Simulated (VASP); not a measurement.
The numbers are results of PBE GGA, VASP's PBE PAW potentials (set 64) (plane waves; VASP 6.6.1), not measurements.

VASP input:

### KPOINTS
```
Automatic mesh
0
Gamma
8 8 7
0 0 0
```

INCAR:
```
# general
SYSTEM  = Ga
PREC    = Accurate
ENCUT   = 500   # plane-wave cut-off (eV)
LREAL   = .FALSE.   # projection in real space or not
LASPH   = .TRUE.   # aspherical one-centre terms

# electronic loop
EDIFF   = 1E-6
NELM    = 100   # most electronic steps
ALGO    = Normal   # blocked Davidson
LMAXMIX = 4   # l cut-off of mixed one-centre charges

# smearing
ISMEAR  = 1   # Methfessel-Paxton
SIGMA   = 0.1

# functional
GGA     = PE   # PBE

# ions
IBRION  = 2   # conjugate gradients
NSW     = 40   # most ionic steps
ISIF    = 3   # ions, shape and volume
EDIFFG  = -0.02   # ionic stop
PSTRESS = 200

# output
LWAVE   = .FALSE.
LCHARG  = .FALSE.
```

File POSCAR:
```
Ga
1
    2.1676308298    -3.7191046407     0.0000000000
    2.1676308298     3.7191046407    -0.0000000000
    0.0000000000     0.0000000000     4.3713144194
Ga
4
Direct
  0.1545282945   0.8454717055   0.9174675328
  0.3454717055   0.6545282945   0.4174675328
  0.6545282945   0.3454717055   0.5825324672
  0.8454717055   0.1545282945   0.0825324672
```

POTCAR, in this order: Ga_d (PBE.64 set). Program: vasp_std.

The resulting files:

**OUTCAR**
```
 ion  position               nearest neighbor table
   1  0.155  0.845  0.917-   4 2.41   2 2.61   2 2.61   3 2.62   3 2.62   4 2.69   4 2.69
   2  0.345  0.655  0.417-   3 2.41   1 2.61   1 2.61   4 2.62   4 2.62   3 2.69   3 2.69
   3  0.655  0.345  0.583-   2 2.41   4 2.61   4 2.61   1 2.62   1 2.62   2 2.69   2 2.69
   4  0.845  0.155  0.083-   1 2.41   3 2.61   3 2.61   2 2.62   2 2.62   1 2.69   1 2.69
  LATTYP: Found a base centered orthorhombic cell.
 ALAT       =     4.3352616596
 B/A-ratio  =     1.7157463299
 C/A-ratio  =     1.0083161670
 Subroutine PRICEL returns:
 Original cell was already a primitive cell.
 Subroutine GETGRP returns: Found  8 space group operations
The static configuration has the point symmetry C_2h.
 The point group associated with its full space group is D_2h.
The dynamic configuration has the point symmetry C_2h.
 Subroutine INISYM returns: Found  8 space group operations
 Subroutine IBZKPT returns following result:
 Found     84 irreducible k-points:

 Following reciprocal coordinates:
            Coordinates               Weight
  0.000000  0.000000  0.000000      1.000000
  0.125000  0.000000  0.000000      4.000000
  0.250000  0.000000  0.000000      4.000000
  0.375000  0.000000  0.000000      4.000000
...
```

### OSZICAR
```
       N       E                     dE             d eps       ncg     rms          rms(c)
DAV:   1     0.347742679772E+03    0.34774E+03   -0.25551E+04  5341   0.320E+03
DAV:   2     0.282643690004E+02   -0.31948E+03   -0.31434E+03  5383   0.553E+02
DAV:   3    -0.102859996788E+02   -0.38550E+02   -0.38199E+02  5761   0.152E+02
DAV:   4    -0.114163004153E+02   -0.11303E+01   -0.11236E+01  5969   0.301E+01
DAV:   5    -0.114398948482E+02   -0.23594E-01   -0.23588E-01  6320   0.441E+00    0.284E+00
DAV:   6    -0.113455531404E+02    0.94342E-01   -0.24587E-01  6302   0.751E+00    0.153E+00
DAV:   7    -0.113250452951E+02    0.20508E-01   -0.68142E-02  7359   0.318E+00    0.336E-01
DAV:   8    -0.113233142057E+02    0.17311E-02   -0.16074E-02  5761   0.152E+00    0.492E-02
DAV:   9    -0.113234733494E+02   -0.15914E-03   -0.11743E-03  5863   0.404E-01    0.276E-02
DAV:  10    -0.113234813906E+02   -0.80413E-05   -0.25327E-04  6143   0.193E-01    0.575E-03
DAV:  11    -0.113234824498E+02   -0.10592E-05   -0.43898E-05  6016   0.871E-02    0.524E-03
DAV:  12    -0.113234819342E+02    0.51564E-06   -0.11053E-05  6259   0.412E-02    0.596E-04
DAV:  13    -0.113234820568E+02   -0.12264E-06   -0.92139E-07  3440   0.905E-03
   1 F= -.25254575E+01 E0= -.25254981E+01  d E =-.252546E+01
       N       E                     dE             d eps       ncg     rms          rms(c)
DAV:   1    -0.263905485193E+02   -0.15067E+02   -0.17879E+02  5362   0.164E+02    0.255E+01
DAV:   2    -0.126710544642E+02    0.13719E+02   -0.40796E+01  6097   0.143E+02    0.935E+00
DAV:   3    -0.105304344335E+02    0.21406E+01   -0.21660E+00  6573   0.132E+01    0.374E+00
DAV:   4    -0.100225255094E+02    0.50791E+00   -0.35370E-01  7262   0.539E+00    0.111E-01
DAV:   5    -0.100243594927E+02   -0.18340E-02   -0.16524E-02  5637   0.914E-01    0.738E-02
DAV:   6    -0.100243822145E+02   -0.22722E-04   -0.10811E-03  7105   0.270E-01    0.129E-02
DAV:   7    -0.100243917397E+02   -0.95252E-05   -0.13750E-04  6016   0.118E-01    0.433E-03
DAV:   8    -0.100243945896E+02   -0.28499E-05   -0.54911E-06  5055   0.201E-02    0.173E-03
DAV:   9    -0.100243944463E+02    0.14328E-06   -0.70603E-07  3381   0.116E-02
   2 F= -.25390780E+01 E0= -.25390510E+01  d E =-.136205E-01
       N       E                     dE             d eps       ncg     rms          rms(c)
DAV:   1    -0.142026486816E+02   -0.41783E+01   -0.48619E+01  5320   0.113E+02    0.107E+01
DAV:   2    -0.115757478896E+02    0.26269E+01   -0.44337E+00  6258   0.304E+01    0.501E+00
DAV:   3    -0.108804284076E+02    0.69532E+00   -0.11803E+00  6147   0.157E+01    0.758E-01
DAV:   4    -0.108116167935E+02    0.68812E-01   -0.25851E-01  6055   0.747E+00    0.230E-01
DAV:   5    -0.108080394144E+02    0.35774E-02   -0.27358E-02  5812   0.218E+00    0.436E-02
DAV:   6    -0.108082970326E+02   -0.25762E-03   -0.23821E-03  5657   0.331E-01    0.405E-02
DAV:   7    -0.108082477853E+02    0.49247E-04   -0.55087E-04  6390   0.330E-01    0.926E-03
DAV:   8    -0.108082469118E+02    0.87351E-06   -0.50524E-05  5943   0.626E-02    0.199E-03
DAV:   9    -0.108082465951E+02    0.31672E-06   -0.66333E-06  5180   0.246E-02
   3 F= -.27150387E+01 E0= -.27150781E+01  d E =-.189581E+00
       N       E                     dE             d eps       ncg     rms          rms(c)
DAV:   1    -0.107962265297E+02    0.12020E-01   -0.21555E-02  5355   0.214E+00    0.241E-01
DAV:   2    -0.107949145758E+02    0.13120E-02   -0.26067E-03  6160   0.792E-01    0.107E-01
DAV:   3    -0.107946070643E+02    0.30751E-03   -0.38307E-04  6174   0.280E-01    0.226E-02
DAV:   4    -0.107945730494E+02    0.34015E-04   -0.74118E-05  5889   0.110E-01    0.165E-03
DAV:   5    -0.107945729572E+02    0.92150E-07   -0.33980E-06  3877   0.165E-02
   4 F= -.27150632E+01 E0= -.27150996E+01  d E =-.189606E+00
       N       E                     dE             d eps       ncg     rms          rms(c)
DAV:   1    -0.107973741688E+02   -0.28011E-02   -0.92651E-02  6275   0.222E+00    0.394E-01
DAV:   2    -0.107945097587E+02    0.28644E-02   -0.52983E-03  5489   0.122E+00    0.237E-01
DAV:   3    -0.107930769943E+02    0.14328E-02   -0.37946E-03  7778   0.733E-01    0.290E-02
DAV:   4    -0.107931239317E+02   -0.46937E-04   -0.92487E-04  5397   0.340E-01    0.218E-02
DAV:   5    -0.107931169159E+02    0.70158E-05   -0.93007E-05  6630   0.756E-02    0.820E-03
DAV:   6    -0.107931161036E+02    0.81235E-06   -0.86552E-06  4956   0.368E-02
   5 F= -.27156504E+01 E0= -.27157115E+01  d E =-.587160E-03
       N       E                     dE             d eps       ncg     rms          rms(c)
DAV:   1    -0.107928843330E+02    0.23258E-03   -0.54868E-03  6296   0.543E-01    0.963E-02
DAV:   2    -0.107927161047E+02    0.16823E-03   -0.33002E-04  5496   0.309E-01    0.580E-02
DAV:   3    -0.107926303988E+02    0.85706E-04   -0.22534E-04  7810   0.180E-01    0.706E-03
DAV:   4    -0.107926330974E+02   -0.26986E-05   -0.54091E-05  5390   0.818E-02    0.534E-03
DAV:   5    -0.107926326551E+02    0.44231E-06   -0.53918E-06  4766   0.182E-02
   6 F= -.27156780E+01 E0= -.27157408E+01  d E =-.614812E-03
       N       E                     dE             d eps       ncg     rms          rms(c)
DAV:   1    -0.107961009276E+02   -0.34678E-02   -0.76326E-02  5852   0.183E+00    0.968E-02
DAV:   2    -0.107961476414E+02   -0.46714E-04   -0.24723E-03  7341   0.545E-01    0.524E-02
DAV:   3    -0.107960842659E+02    0.63376E-04   -0.15873E-04  6607   0.140E-01    0.951E-03
DAV:   4    -0.107960851567E+02   -0.89084E-06   -0.44801E-05  5439   0.721E-02    0.417E-03
DAV:   5    -0.107960848985E+02    0.25826E-06   -0.13962E-06  3929   0.125E-02
   7 F= -.27158491E+01 E0= -.27159499E+01  d E =-.171062E-03
```

### OUTCAR
```
------------------------ aborting loop because EDIFF is reached ----------------------------------------
  FORCE on cell =-STRESS in cart. coord.  units (eV):
  Direction    XX          YY          ZZ          XY          YZ          ZX
  --------------------------------------------------------------------------------------
  Total        8.0661075      8.0931400      8.0151288      0.0000000     -0.0000000      0.0000000
  in kB      199.6503000    200.3194005    198.3884879      0.0000000     -0.0000000      0.0000000
  external PRESSURE =      -0.5472705 kB  Pullay stress =     200.0000000 kB
  volume of cell :       64.73
      direct lattice vectors                 reciprocal lattice vectors
     2.101158993 -3.627102489 -0.000000000     0.237963905 -0.137851081 -0.000000000
     2.101158993  3.627102489  0.000000000     0.237963905  0.137851081  0.000000000
     0.000000000 -0.000000000  4.246742045     0.000000000 -0.000000000  0.235474627
 POSITION                                       TOTAL-FORCE (eV/Angst)
 -----------------------------------------------------------------------------------
      2.10116      2.50910      3.89591         0.000000     -0.006685      0.008547
      2.10116      1.11801      1.77254         0.000000      0.006685      0.008547
      2.10116     -1.11801      2.47421         0.000000     -0.006685     -0.008547
      2.10116     -2.50910      0.35083         0.000000      0.006685     -0.008547
 -----------------------------------------------------------------------------------
    total drift:                               -0.000000      0.000000      0.000000
  FREE ENERGIE OF THE ION-ELECTRON SYSTEM (eV)
  ---------------------------------------------------
  free  energy   TOTEN  =       -10.7960848985 eV

  energy  without entropy=      -10.7963873784  energy(sigma->0) =      -10.79618573
  enthalpy is  TOTEN    =        -2.7158491012 eV   P V=        8.0802357973

 reached required accuracy - stopping structural energy minimisation
```
(Selected blocks of OUTCAR.)

### CONTCAR
```
Ga
   1.00000000000000
     2.1011589929904382   -3.6271024888177728   -0.0000000000000000
     2.1011589929904382    3.6271024888177728    0.0000000000000000
     0.0000000000000000   -0.0000000000000000    4.2467420445786255
  Ga
     4
Direct
     0.1541184526087333    0.8458815473912668    0.9173874297487477
     0.3458815473912668    0.6541184526087332    0.4173874297487475
     0.6541184526087332    0.3458815473912668    0.5826125702512523
     0.8458815473912668    0.1541184526087333    0.0826125702512524
```

Energy and stress use the plane-wave basis of the starting cell.

The crystal is elemental Ga in the alpha structure. This run relaxes it under an external pressure of 20 GPa, where real gallium has already changed to denser phases, so the compressed alpha cell is hypothetical. Symmetry was kept, so distortions that lower it aren't found.
